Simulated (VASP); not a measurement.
Given:

```xyz
4
Lattice="1.3784 0.7958 5.3491 -1.3784 0.7958 5.3491 0.0000 -1.5916 5.3491" Properties=species:S:1:pos:R:3 pbc="T T T"
Li     0.0000     0.0000     8.0236
Mo     0.0000    -1.5916     5.3491
O      0.0000     0.0000     3.9616
O      0.0000     0.0000    12.0856
```

These are PBEsol GGA, VASP's PBE PAW potentials (set 64) (plane waves; VASP) values and carry that method's errors. Run with 520 eV cut-off, 14×14×14 Γ-centred mesh, tetrahedra with Blöchl corrections, potentials Li_sv Mo_sv O.

The cores are frozen, which limits the accuracy of field gradients.

Problem. Give the principal components of the electric field gradient (V/Å²) and the asymmetry η at each nucleus.

Solution. 
| atom | Vxx | Vyy | Vzz | η |
|---|---|---|---|---|
| Li1 | 0.0 | 0.0 | -0.1 | - |
| Mo2 | 18.8 | 18.8 | -37.6 | 0.00 |
| O3 | -2.5 | -2.5 | 5.0 | 0.00 |
| O4 | -2.5 | -2.5 | 5.0 | 0.00 |

The structure comes from a computed database's LiMoO2 entry (R-3m); how it stands against other phases isn't given here. It was relaxed first. The run was without spin polarisation, so a moment on Mo (formally d³), which would change its field gradient, wasn't tried.
